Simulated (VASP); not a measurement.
A cell of BN (hex) near equilibrium:

```yaml
crystal:
  lattice:
    - [1.25269, -2.16972, 0.00000]
    - [1.25269, 2.16972, 0.00000]
    - [0.00000, 0.00000, 6.82243]
  atoms:
    - { symbol: B, position: [0.33333, 0.66667, 0.25000] }
    - { symbol: B, position: [0.66667, 0.33333, 0.75000] }
    - { symbol: N, position: [0.66667, 0.33333, 0.25000] }
    - { symbol: N, position: [0.33333, 0.66667, 0.75000] }
```

The numbers are results of PBEsol GGA, VASP's PBE PAW potentials (set 64) (plane waves; VASP), not measurements.

Without a dispersion term in the relaxation, distances and binding between the weakly bound layers, chains or molecules are unreliable, and so is what depends on them.

```csv
run,ΔE (meV/atom),σxx,σyy,σzz,"largest shear component, with its sign (GPa)"
as it is,0.0,-0.09,-0.09,0.13,0.00
after one change,86.9,-33.60,-33.60,-0.43,0.00
```
Stress is in GPa, positive when the cell is compressed.

Task: Name the change that produced these shifts.
(A) biaxial strain of -0.5 % in the yz plane with the ions relaxed
(B) isotropic strain of +4.0 %
(C) biaxial strain of -4.0 % in the xy plane
(D) shear strain γ_yz = -4.0 %

Result: B, isotropic strain of +4.0 %

The compound is BN in the hex structure.
